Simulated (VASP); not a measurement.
VASP runs on AgI (space group P4/nmm) share one base input (PBEsol GGA, plane waves, VASP's PBE PAW potentials (set 64)) and change the settings named in each case.

**POSCAR**
```
AgI
1.0
  4.5818330000   0.0000000000   0.0000000000
  0.0000000000   4.5818330000   0.0000000000
  0.0000000000   0.0000000000   6.8095410000
Ag I
2 2
direct
  0.0000000000   0.0000000000   0.0000000000
  0.5000000000   0.5000000000   0.0000000000
  0.0000000000   0.5000000000   0.7208200000
  0.5000000000   0.0000000000   0.2791800000
```

File KPOINTS:
```
Automatic mesh
0
Gamma
4 4 3
0 0 0
```

### INCAR
```
SYSTEM = AgI
PREC = Accurate; ENCUT = 300; LREAL = .False.
LASPH = .True.
EDIFF = 1E-6; NELM = 100; ALGO = Normal
LMAXMIX = 4
ISMEAR = -1; SIGMA = 0.01
GGA = PS
ISIF = 2
LWAVE = .False.; LCHARG = .False.
```

POTCAR, in this order: Ag I (PBE.64 set). Program: vasp_std.

```csv
change,E(σ→0) (eV/atom),pressure (GPa)
base run,-2.6707,-3.69
"GGA removed, POTCAR Ag I (LDA.64 set)",-2.9520,[?]
"GGA_COMPAT = .FALSE., LNONCOLLINEAR = .TRUE., LSORBIT = .TRUE., MAGMOM = 0.0 0.0 0.0 0.0 0.0 0.0 0.0 0.0 0.0 0.0 0.0 0.0, program vasp_ncl",-2.7522,[?]
KPOINTS 6×6×4 Γ-centred mesh,-2.6731,-3.73
```

Problem. Complete the blanks.

Solution. 
- GGA_COMPAT = .FALSE., LNONCOLLINEAR = .TRUE., LSORBIT = .TRUE., MAGMOM = 0.0 0.0 0.0 0.0 0.0 0.0 0.0 0.0 0.0 0.0 0.0 0.0, program vasp_ncl, pressure (GPa): -3.64
- GGA removed, POTCAR Ag I (LDA.64 set), pressure (GPa): -5.20

Energies of different potentials or functionals have different zeros.  Unless said otherwise, spin-orbit coupling is left out, though it shifts the bands of the heavy elements here. At 300 eV the pressure can carry a Pulay error.

Left out are runs that ran out of time, are held back, or changed the cell or the kind of run, fixed moments of cells without a moment, rows past the twelfth, gaps on odd meshes, pressures of charged cells and columns that move by less than the noise.

The structure comes from a computed database's AgI entry (P4/nmm); how it stands against other phases isn't given here. The cell was not relaxed at this level, its lattice was scaled by up to 2.5 %.
